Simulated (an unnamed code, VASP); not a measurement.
# Cross-check of InS (In2S2 monolayer) between VASP and the unnamed code, part 2 of 2

Aim: how closely do two programs agree when they are given the same cell, functional and k mesh? Of the first pair: The structure shown is the start of the unnamed-code relaxation below; VASP solves that cell, so the two are compared at the walk's first step.

VASP 6.6.1 and the unnamed code.

So far: The starting structure; the unnamed code: relaxation, PBE with D3(BJ); VASP: single point, PBE with D3(BJ), start cell, pair 1.

**3. VASP: single point, PBE with D3(BJ), start cell, pair 1 (continued)**

Level of this step: PBE with D3(BJ); plane waves and PAW (S, In_d) (VASP).

Numbers of over 12 decimals in the logs are rounded to 6 here.

From OUTCAR (step 3):

```text
ion  position               nearest neighbor table
   1  0.333  0.667  0.439-   3 2.50   3 2.50   3 2.50
   2  0.333  0.667  0.561-   4 2.50   4 2.50   4 2.50
   3  0.000  0.000  0.465-   1 2.50   1 2.50   1 2.50   4 2.84
   4  0.000  0.000  0.535-   2 2.50   2 2.50   2 2.50   3 2.84

  LATTYP: Found a hexagonal cell.
 ALAT       =     3.9000000000
 C/A-ratio  =    10.5160400000

 Subroutine GETGRP returns: Found 12 space group operations
 (whereof 12 operations were pure point group operations)

The static configuration has the point symmetry D_3h.

 Found     19 irreducible k-points:

   k-points           NKPTS =     19   k-points in BZ     NKDIM =     19   number of bands    NBANDS=     25

   dimension x,y,z NGX =    28 NGY =   28 NGZ =  270
   dimension x,y,z NGXF=    56 NGYF=   56 NGZF=  540

   ENCUT  =  400.0 eV  29.40 Ry    5.42 a.u.   6.36  6.36 66.88*2*pi/ulx,y,z

   NELECT =      38.0000    total number of electrons

 k-points in reciprocal lattice and weights: Automatic mesh
   0.00000000  0.00000000  0.00000000       0.007
   0.08333333  0.00000000  0.00000000       0.042
   0.16666667  0.00000000  0.00000000       0.042
   0.25000000  0.00000000  0.00000000       0.042
   0.33333333  0.00000000  0.00000000       0.042
   0.41666667  0.00000000  0.00000000       0.042
   0.50000000  0.00000000  0.00000000       0.021
   0.08333333  0.08333333  0.00000000       0.042
   0.16666667  0.08333333  0.00000000       0.083
[...]
0.33333333  0.25000000  0.00000000       0.083
   0.33333333  0.33333333  0.00000000       0.014

 dipolmoment           0.000000      0.000000      0.000000 electrons x Angstroem

 average (electrostatic) potential at core
       1 -94.9210       2 -94.9210       3-104.6376       4-104.6376

 E-fermi :  -3.2482

 k-point     1 :       0.0000    0.0000    0.0000
  band No.  band energies     occupation
    ...
     15      -5.2412      2.00000
     16      -5.2412      2.00000
     17      -5.1755      2.00000
     18      -5.1755      2.00000
     19      -4.2070      2.00000
     20      -2.5719      0.00000
     21      -1.1843      0.00000
     22       1.1987      0.00000
     23       1.1987      0.00000
     24       1.5913      0.00000
    ...

 k-point     2 :       0.0833    0.0000    0.0000
  band No.  band energies     occupation
    ...
     15      -5.6120      2.00000
     16      -5.5218      2.00000
     17      -5.3245      2.00000
     18      -5.2501      2.00000
     19      -4.1411      2.00000
     20      -2.2240      0.00000
     21      -0.8612      0.00000
     22       0.8084      0.00000
     23       1.2935      0.00000
     24       1.6300      0.00000
    ...

 k-point     3 :       0.1667    0.0000    0.0000
  band No.  band energies     occupation
    ...
     15      -6.3287      2.00000
     16      -6.0402      2.00000
     17      -5.5390      2.00000
     18      -5.4432      2.00000
     19      -4.0881      2.00000
     20      -1.6243      0.00000
     21      -0.4919      0.00000
     22       0.4357      0.00000
     23       1.3298      0.00000
     24       1.5039      0.00000
    ...

 Edisp (eV)   -0.83641

  Total       1.10168     1.10168     0.87096     0.00000    -0.00000    -0.00000
  in kB       3.26730     3.26730     2.58304     0.00000    -0.00000    -0.00000
  external pressure =        3.04 kB  Pullay stress =        0.00 kB

  energy-cutoff  :      400.00
  volume of cell :      540.23
      direct lattice vectors                 reciprocal lattice vectors
     3.900000000  0.000000000  0.000000000     0.256410256  0.148038534  0.000000000
    -1.950000000  3.377499000  0.000000000     0.000000000  0.296077068  0.000000000
     0.000000000  0.000000000 41.012556000     0.000000000  0.000000000  0.024382777

 POSITION                                       TOTAL-FORCE (eV/Angst)
 -----------------------------------------------------------------------------------
     -0.00000      2.25167     18.00000         0.000000     -0.000000     -0.633368
     -0.00000      2.25167     23.01256         0.000000     -0.000000      0.633368
      0.00000      0.00000     19.08628        -0.000000     -0.000000      0.795170
      0.00000      0.00000     21.92628         0.000000      0.000000     -0.795170
 -----------------------------------------------------------------------------------
    total drift:                                0.000000     -0.000001     -0.000000

  FREE ENERGIE OF THE ION-ELECTRON SYSTEM (eV)
  ---------------------------------------------------
  free  energy   TOTEN  =       -16.2407362114 eV

  energy  without entropy=      -16.2407361809  energy(sigma->0) =      -16.24073620

 vacuum level on the upper side and lower side of the slab         1.993         1.993

 total charge
# of ion       s       p       d       tot
------------------------------------------
    1        1.346   2.376   0.000   3.722
    2        1.346   2.376   0.000   3.722
    3        0.839   0.690   9.902  11.432
    4        0.839   0.690   9.902  11.432
--------------------------------------------------
tot          4.369   6.133  19.805  30.307

[... 3 further parts left out ...]
```

**4. Side by side**

Known differences besides the potentials themselves: the unnamed code cuts the interaction across the vacuum, VASP repeats the sheet with a dipole correction (LDIPOL); the cutoff is 420 eV in the unnamed code and 400 eV in VASP. Total energies have different zeros and are not compared.

Forces (eV/Å; atoms numbered as in POSCAR):

```csv
atom,"unnamed code x, y, z","VASP x, y, z"
S1,"0.000, 0.000, -0.625","0.000, 0.000, -0.633"
S2,"0.000, 0.000, 0.625","0.000, 0.000, 0.633"
In3,"0.000, 0.000, 0.786","0.000, 0.000, 0.795"
In4,"0.000, 0.000, -0.786","0.000, 0.000, -0.795"
```

The forces differ by 5.0 meV/Å r.m.s., which is 1.2 % of the r.m.s. force of 0.415 eV/Å (both taken over all components). Where the cell holds vacuum, a pressure given here is an average over it and none of the material.

**5. The unnamed code: relaxation, PBE with D3(BJ)**

This run makes the geometry at which the two programs are then compared.

The structure compared here is the end of the unnamed-code relaxation.

This is the run of step 2 again, met here at its other cell.

**6. VASP: single point, PBE with D3(BJ), relaxed cell, pair 2**

The same cell, functional, mesh and smearing now go to VASP, with its own data sets.

Input file INCAR:

```
SYSTEM = InS
PREC = Accurate
ENCUT = 400
EDIFF = 1E-06
NELM = 120
ISMEAR = -1
SIGMA = 0.05
LREAL = .FALSE.
ALGO = Normal
GGA = PE
IVDW = 12
NBANDS = 25
LORBIT = 11
LWAVE = .FALSE.
LCHARG = .FALSE.
ISIF = 2
LDIPOL = .TRUE.
IDIPOL = 3
DIPOL = 0.5 0.5 0.5
LVHAR = .TRUE.
LASPH = .TRUE.
GGA_COMPAT = .FALSE.
EFERMI = MIDGAP
NELMDL = -8
```

Input file POSCAR:

```
InS
1.0
    3.8741386774      0.0000000000      0.0000000000
   -1.9370693387      3.3551025124      0.0000000000
    0.0000000000      0.0000000000     41.0125560965
S In
2 2
Direct
    0.3333333333      0.6666666667      0.4367565651
    0.3333333333      0.6666666667      0.5632434349
    0.0000000000      0.0000000000      0.4658840921
    0.0000000000      0.0000000000      0.5341159079
```

Input file KPOINTS:

```
Automatic mesh
0
Gamma
12 12 1
0 0 0
```

Potentials, in the order of the species: S and In_d (PBE family, release 64).

Started as:

```sh
mpirun -np 1 vasp_std
```

The program printed:

```text
[... set-up lines as in an earlier step ...]
 entering main loop
       N       E                     dE             d eps       ncg     rms          rms(c)
DAV:   1     0.254732918475E+03    0.25473E+03   -0.13475E+04  1222   0.928E+02
DAV:   2     0.152666113486E+02   -0.23947E+03   -0.23560E+03  1153   0.267E+02
DAV:   3    -0.154762319278E+02   -0.30743E+02   -0.30554E+02  1272   0.110E+02
DAV:   4    -0.162613980852E+02   -0.78517E+00   -0.78381E+00  1200   0.228E+01
[...]
DAV:  25    -0.154676638199E+02   -0.22233E-05   -0.40184E-08   757   0.114E-03    0.521E-04
DAV:  26    -0.154676648576E+02   -0.10376E-05   -0.23399E-08   693   0.872E-04    0.185E-04
DAV:  27    -0.154676650734E+02   -0.21587E-06   -0.35401E-09   679   0.369E-04
   1 F= -.16306968E+02 E0= -.16306968E+02  d E =-.112247E-08
```

From OUTCAR (step 6):

```text
 Edisp (eV)   -0.83930

  Total      -0.07774    -0.07774    -0.03412     0.00000     0.00000     0.00000
  in kB      -0.23364    -0.23364    -0.10255     0.00000     0.00000     0.00000
  external pressure =       -0.19 kB  Pullay stress =        0.00 kB

 POSITION                                       TOTAL-FORCE (eV/Angst)
 -----------------------------------------------------------------------------------
     -0.00000      2.23674     17.91250         0.000000     -0.000000     -0.002543
     -0.00000      2.23674     23.10005         0.000000      0.000000      0.002543
      0.00000      0.00000     19.10710        -0.000000      0.000000      0.002785
      0.00000      0.00000     21.90546        -0.000000     -0.000000     -0.002785
 -----------------------------------------------------------------------------------
    total drift:                                0.000000     -0.000000     -0.000000

  FREE ENERGIE OF THE ION-ELECTRON SYSTEM (eV)
  ---------------------------------------------------
  free  energy   TOTEN  =       -16.3069678646 eV

  energy  without entropy=      -16.3069678635  energy(sigma->0) =      -16.30696786

[... 1 part as in an earlier step ...]

[... 2 further parts left out ...]
[key lines of the parts left out:]
E-fermi :  -3.3444
```

**7. Side by side**

Compared:

```csv
quantity,unnamed code,VASP,difference
gap on the k mesh (eV),1.860,1.872,-0.012
```

The largest component of a force difference here is 5 meV/Å. A gap on the mesh is an upper bound, since the band edges may lie between its points. Where the cell holds vacuum, a pressure given here is an average over it and none of the material.

**8. Summary of results**

```json
{"r.m.s. force difference (single point, PBE with D3(BJ), start cell, pair 1)": "1.2 % of the r.m.s. force", "difference in gap on the k mesh (single point, PBE with D3(BJ), relaxed cell, pair 2)": "-0.012 eV"}
```

What this shows: The r.m.s. force difference is 1.2 % of the r.m.s. force (single point, PBE with D3(BJ), start cell, pair 1), within the 3 % picked in this series as the mark of a large difference. How closely two codes agree says nothing of how well the functional describes the real material.

[Lines on the potential files, build, host, timing and source positions are cut from VASP's logs without a mark.]

[Logs are printed without paths, hosts, clocks, repeated set-up lines and the standing remarks that a program may print on its own settings, such as how far it seeks lower states.]

[Hosts, paths, dates, database ids (printed as entryN), source tags and the programs' standing remarks are cut or masked in the printed files.]

[VASP runs that did not converge can be left out without a line of their own.]
